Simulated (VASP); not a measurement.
# YSi (Cmcm) in VASP: single point with PBEsol

Aim: the single point of YSi with PBEsol.

Everything below comes from runs of VASP 6.6.1. Logs are shortened: lines on timing, memory, paths and dates and some standing lists are left out, and cuts for length are marked.

### Step 1. The cell of the first run

It takes space group Cmcm (No. 63, orthorhombic). Conventional cell: a = 4.234 Å, b = 10.469 Å, c = 3.800 Å, α = 90.00°, β = 90.00°, γ = 90.00°. Within 3.9 Å of Y (site symmetry m2m) lie 7 Si at 2.92 to 3.10 Å and 8 Y at 3.51 to 3.80 Å. Si (site symmetry m2m) has 2 Si at 2.48 Å and 7 Y at 2.92 to 3.10 Å within 3.3 Å.

### Step 2. Single point, PBEsol

Input file INCAR:

```
SYSTEM = YSi
PREC = Accurate ; ENCUT = 520
EDIFF = 1E-6 ; ISMEAR = 0
SIGMA = 0.05 ; LREAL = .False.
LASPH = .True. ; NELM = 100
ALGO = Normal ; ISIF = 2
LWAVE = .False. ; LCHARG = .False.
GGA = PS ; NBANDS = 23
```

Input file KPOINTS:

```
Automatic mesh
0
Gamma
  8 8 8
  0 0 0
```

Input file POSCAR:

```
YSi
1.0
    2.1167717456     -5.2343844046      0.0000000000
    2.1167717456      5.2343844046      0.0000000000
    0.0000000000      0.0000000000      3.8000523625
Y Si
2 2
Direct
    0.8592574897      0.1407425103      0.2500000000
    0.1407425103      0.8592574897      0.7500000000
    0.5759909626      0.4240090374      0.2500000000
    0.4240090374      0.5759909626      0.7500000000
```

Potentials or basis: VASP PAW PBE potentials, release 64 (Y_sv, Si).

Command:

```
$ cat potpaw_PBE.64/Y_sv/POTCAR potpaw_PBE.64/Si/POTCAR > POTCAR
$ mpirun -np 1 vasp_std > vasp.out
```

OUTCAR:

```text
SYSTEM = YSi
   PREC = Accurate
   ENCUT = 520
   EDIFF = 1E-6
   ISMEAR = 0
   LREAL = .False.
   LASPH = .True.
   NELM = 100
   ISIF = 2
   GGA = PS

 ion  position               nearest neighbor table
   1  0.859  0.141  0.250-   4 2.92   4 2.92   4 2.92   4 2.92   3 2.97   3 3.10   3 3.10   2 3.51
                             2 3.51   2 3.65   2 3.65   2 3.65   2 3.65
   2  0.141  0.859  0.750-   3 2.92   3 2.92   3 2.92   3 2.92   4 2.97   4 3.10   4 3.10   1 3.51
                             1 3.51   1 3.65   1 3.65   1 3.65   1 3.65
   3  0.576  0.424  0.250-   4 2.48   4 2.48   2 2.92   2 2.92   2 2.92   2 2.92   1 2.97   1 3.10
                             1 3.10
   4  0.424  0.576  0.750-   3 2.48   3 2.48   1 2.92   1 2.92   1 2.92   1 2.92   2 2.97   2 3.10
                             2 3.10

  LATTYP: Found a base centered orthorhombic cell.
 ALAT       =     4.2335434912
 B/A-ratio  =     2.4728147546
 C/A-ratio  =     0.8976056040

  Lattice vectors:

 A1 = (   2.1167717456,  -5.2343844046,   0.0000000000)
 A2 = (   2.1167717456,   5.2343844046,   0.0000000000)
 A3 = (   0.0000000000,   0.0000000000,   3.8000523625)

Analysis of symmetry for initial positions (statically):
=====================================================================
 Subroutine PRICEL returns:
 Original cell was already a primitive cell.

 Routine SETGRP: Setting up the symmetry group for a
 base centered orthorhombic supercell.

 Subroutine GETGRP returns: Found  8 space group operations
 (whereof  4 operations were pure point group operations)
 out of a pool of  8 trial point group operations.

The static configuration has the point symmetry C_2h.
 The point group associated with its full space group is D_2h.

Analysis of symmetry for dynamics (positions and initial velocities):
=====================================================================
 Subroutine PRICEL returns:
 Original cell was already a primitive cell.

 Routine SETGRP: Setting up the symmetry group for a
 base centered orthorhombic supercell.

 Subroutine GETGRP returns: Found  8 space group operations
 (whereof  4 operations were pure point group operations)
 out of a pool of  8 trial point group operations.

The dynamic configuration has the point symmetry C_2h.
 The point group associated with its full space group is D_2h.

 Subroutine INISYM returns: Found  8 space group operations
 (whereof  4 operations are pure point group operations),
 and found     1 'primitive' translations

----------------------------------------------------------------------------------------

                                     Primitive cell

  volume of cell :      84.2091

  direct lattice vectors                    reciprocal lattice vectors
     2.116771746 -5.234384405  0.000000000     0.236208746 -0.095522216  0.000000000
     2.116771746  5.234384405  0.000000000     0.236208746  0.095522216  0.000000000
     0.000000000  0.000000000  3.800052362     0.000000000  0.000000000  0.263154269

  length of vectors
     5.646193649  5.646193649  3.800052362     0.254792201  0.254792201  0.263154269

  position of ions in fractional coordinates (direct lattice)
     0.859257490  0.140742510  0.250000000
     0.140742510  0.859257490  0.750000000
     0.575990963  0.424009037  0.250000000
     0.424009037  0.575990963  0.750000000

  ion indices of the primitive-cell ions
   primitive index   ion index
                 1           1
                 2           2
                 3           3
                 4           4

----------------------------------------------------------------------------------------

 KPOINTS: Automatic mesh

Automatic generation of k-mesh.
 Grid dimensions read from file:
 generate k-points for:    8    8    8

 Generating k-lattice:

  Cartesian coordinates                     Fractional coordinates (reciprocal lattice)
     0.029526093 -0.011940277  0.000000000     0.125000000  0.000000000  0.000000000
     0.029526093  0.011940277  0.000000000     0.000000000  0.125000000  0.000000000
     0.000000000  0.000000000  0.032894284     0.000000000  0.000000000  0.125000000

  Length of vectors
     0.031849025  0.031849025  0.032894284

  Shift w.r.t. Gamma in fractional coordinates (k-lattice)
     0.000000000  0.000000000  0.000000000

 Subroutine IBZKPT returns following result:
 ===========================================

 Found    105 irreducible k-points:

 Following reciprocal coordinates:
            Coordinates               Weight
  0.000000  0.000000  0.000000      1.000000
  0.125000  0.000000  0.000000      4.000000
  0.250000  0.000000  0.000000      4.000000
  0.375000 -0.000000  0.000000      4.000000
  0.500000  0.000000  0.000000      2.000000
  0.125000  0.125000  0.000000      2.000000
[... 16 lines left out ...]
  0.125000  0.000000  0.125000      8.000000
  0.250000  0.000000  0.125000      8.000000
 [... further k-points ...]
   k-points           NKPTS =    105   k-points in BZ     NKDIM =    105   number of bands    NBANDS=     23
   number of dos      NEDOS =    301   number of ions     NIONS =      4
   total plane-waves  NPLWV =  49392
   dimension x,y,z NGX =    42 NGY =   42 NGZ =   28
   dimension x,y,z NGXF=    84 NGYF=   84 NGZF=   56
   ions per type =               2   2
   NGX,Y,Z   is equivalent  to a cutoff of  12.37, 12.37, 12.25 a.u.
   NGXF,Y,Z  is equivalent  to a cutoff of  24.73, 24.73, 24.50 a.u.
 SYSTEM =  YSi
   PREC   = accura    normal or accurate (medium, high low for compatibility)
   ISTART =      0    job   : 0-new  1-cont  2-samecut
   ICHARG =      2    charge: 1-file 2-atom 10-const
   ISPIN  =      1    spin polarized calculation?
   LNONCOLLINEAR =      F non collinear calculations
   LSORBIT =      F    spin-orbit coupling
   LASPH  =      T    aspherical Exc in radial PAW
   ENCUT  =  520.0 eV  38.22 Ry    6.18 a.u.  10.50 10.50  7.07*2*pi/ulx,y,z
   NELM   =    100;   NELMIN=  2; NELMDL= -5     # of ELM steps
   EDIFF  = 0.1E-05   stopping-criterion for ELM
   LREAL  =      F    real-space projection
   EDIFFG = 0.1E-04   stopping-criterion for IOM
   NSW    =      0    number of steps for IOM
   IBRION =     -1    ionic relax: 0-MD 1-quasi-New 2-CG
   NFREE  =      0    steps in history (QN), initial steepest desc. (CG)
   ISIF   =      2    stress and relaxation
   ISYM   =      2    0-nonsym 1-usesym 2-fastsym
   POTIM  = 0.5000    time-step for ionic-motion
   TEBEG  =    0.0;   TEEND  =   0.0 temperature during run
   PSTRESS=    0.0 pullay stress
   NELECT =      30.0000    total number of electrons
   NUPDOWN=      -1.0000    fix difference up-down
   EMIN   =  10.00;   EMAX   =-10.00  energy-range for DOS
   EFERMI =   0.00;   METHOD = LEGACY
   ISMEAR =     0;   SIGMA  =   0.05  broadening in eV -4-tet -1-fermi 0-gaus
   EFERMI_NEDOS =   21; number of points for ismear=-14 and -15
   IALGO  =     38    algorithm
   IMIX   =      4    mixing-type and parameters
     AMIX     =   0.40;   BMIX     =  1.00
     AMIX_MAG =   1.60;   BMIX_MAG =  1.00
  volume/ion in A,a.u.               =      21.05       142.07
  Fermi-wavevector in a.u.,A,eV,Ry     =   1.160546  2.193113 18.325223  1.346866
  Thomas-Fermi vector in A             =   2.297127
   LORBIT       =      0    0 simple, 1 ext, 2 COOP (PROOUT), +10 PAW based schemes
   GGA     = PS    functional components
   LHFCALC =     F    Hartree Fock is set to
   AEXX    =    0.0000 exact exchange contribution
   IVDW    =     0    specifies the selected vdW correction
   LEPSILON=     F    determine dielectric tensor
   LRPA    =     F    only Hartree local field effects (RPA)
 non-spin polarized calculation
 Gauss-broadening in eV      SIGMA  =   0.05
  energy-cutoff  :      520.00
  volume of cell :       84.21
 maximum number of plane-waves:      2296
 NGX is ok and might be reduce to    42
   NGX = 21   NGY = 21   NGZ = 15

 number of electron      30.0000000 magnetization

 Free energy of the ion-electron system (eV)
  ---------------------------------------------------
  ext. energy  EPLUGINS =         0.00000000
  ---------------------------------------------------
  free energy    TOTEN  =       -28.85130860 eV

  energy without entropy =      -28.84949156  energy(sigma->0) =      -28.85040008

 E-fermi :   5.6559     XC(G=0): -10.5636

 val. band max:        5.6548738610   @ k =  -0.1250   0.1250   0.0000
 cond. band min:       5.6973413617   @ k =   0.0000   0.0000   0.2500
 fundamental gap:      0.0424675007
 Fermi energy:         5.6559043821

 k-point     1 :       0.0000    0.0000    0.0000
  band No.  band energies     occupation
      1     -36.3979      2.00000
      2     -36.3291      2.00000
      3     -16.7066      2.00000
      4     -16.5079      2.00000
      5     -16.4337      2.00000
      6     -16.4222      2.00000
[... 15 lines left out ...]
     22       9.0841      0.00000
     23       9.3207      0.00000

 k-point     2 :       0.1250    0.0000    0.0000
  band No.  band energies     occupation
      1     -36.3954      2.00000
      2     -36.3307      2.00000
      3     -16.7005      2.00000
      4     -16.5270      2.00000
      5     -16.4348      2.00000
      6     -16.4266      2.00000
[... 15 lines left out ...]
     22       9.5174      0.00000
     23       9.7596      0.00000

 k-point     3 :       0.2500    0.0000    0.0000
  band No.  band energies     occupation
      1     -36.3886      2.00000
      2     -36.3352      2.00000
      3     -16.6905      2.00000
      4     -16.5756      2.00000
      5     -16.4527      2.00000
      6     -16.4078      2.00000
[... 15 lines left out ...]
     22      10.2289      0.00000
     23      10.7582      0.00000
[... 495 lines left out ...]
 k-point    23 :       0.1250    0.0000    0.1250
  band No.  band energies     occupation
      1     -36.3912      2.00000
      2     -36.3315      2.00000
      3     -16.6820      2.00000
      4     -16.5217      2.00000
      5     -16.4482      2.00000
      6     -16.4353      2.00000
[... 15 lines left out ...]
     22       9.4061      0.00000
     23      10.2162      0.00000

 k-point    24 :       0.2500    0.0000    0.1250
  band No.  band energies     occupation
      1     -36.3849      2.00000
      2     -36.3356      2.00000
      3     -16.6741      2.00000
      4     -16.5713      2.00000
      5     -16.4625      2.00000
      6     -16.4220      2.00000
[... 15 lines left out ...]
     22      10.1881      0.00000
     23      10.4168      0.00000

 [... further k-points ...]

------------------------ aborting loop because EDIFF is reached ----------------------------------------

  FORCE on cell =-STRESS in cart. coord.  units (eV):
  Direction    XX          YY          ZZ          XY          YZ          ZX
  --------------------------------------------------------------------------------------
  -------------------------------------------------------------------------------------
  Total        0.0107320     -0.0070488     -0.0036458      0.0000000      0.0000000      0.0000000
  in kB        0.2041882     -0.1341125     -0.0693648      0.0000000      0.0000000      0.0000000
  external PRESSURE =       0.0002369 kB  Pullay stress =       0.0000000 kB

 VOLUME and BASIS-vectors are now :
 -----------------------------------------------------------------------------
  energy-cutoff  :      520.00
  volume of cell :       84.21
      direct lattice vectors                 reciprocal lattice vectors
     2.116771746 -5.234384405  0.000000000     0.236208746 -0.095522216  0.000000000
     2.116771746  5.234384405  0.000000000     0.236208746  0.095522216  0.000000000
     0.000000000  0.000000000  3.800052362     0.000000000  0.000000000  0.263154269

 POSITION                                       TOTAL-FORCE (eV/Angst)
 -----------------------------------------------------------------------------------
      2.11677     -3.76098      0.95001         0.000000     -0.008093      0.000000
      2.11677      3.76098      2.85004         0.000000      0.008093     -0.000000
      2.11677     -0.79553      0.95001         0.000000      0.001611     -0.000000
      2.11677      0.79553      2.85004         0.000000     -0.001611     -0.000000
 -----------------------------------------------------------------------------------
    total drift:                               -0.000000     -0.000000      0.000000

  FREE ENERGIE OF THE ION-ELECTRON SYSTEM (eV)
  ---------------------------------------------------
  free  energy   TOTEN  =       -28.8513086050 eV

  energy  without entropy=      -28.8494915603  energy(sigma->0) =      -28.85040008
```

It took 2.7 min on 1 thread of Intel Xeon Platinum 8488C (Sapphire Rapids), shared host; peak memory 0.35 GiB.

Results:

* Free energy: -28.8513 eV
* Pressure: 0.0 GPa
* Largest force: 0.008 eV/Å
* Band gap on the k mesh: zero (bands 15 and 16 overlap by 1.63 eV)

Forces on the atoms (eV/Å):
```
Y    0.000 -0.008  0.000
Y    0.000  0.008  0.000
Si   0.000  0.002  0.000
Si   0.000 -0.002  0.000
```

Levels at points of the mesh, in eV from the Fermi level:
```csv
k point,band 13,band 14,band 15,band 16,band 17,band 18
"(0.00, 0.00, 0.00)",-1.66,-1.35,0.19,0.80,1.78,2.60
"(0.50, 0.00, 0.00)",-2.37,-1.75,0.37,0.81,1.33,2.30
"(0.50, 0.50, 0.00)",-1.87,-1.16,-0.72,1.44,1.77,2.06
"(0.00, 0.00, 0.50)",-2.16,-2.16,-1.01,-1.01,3.06,3.06
"(0.50, 0.00, 0.50)",-2.25,-2.25,-0.41,-0.41,3.16,3.16
"(0.50, 0.50, 0.50)",-1.69,-1.69,-0.10,-0.10,1.55,1.55
```

Caveat: the PAW data sets were made with another functional, which shifts forces and pressure a little.

The gap in the log of VASP goes by the Fermi energy; the results here count the filled bands.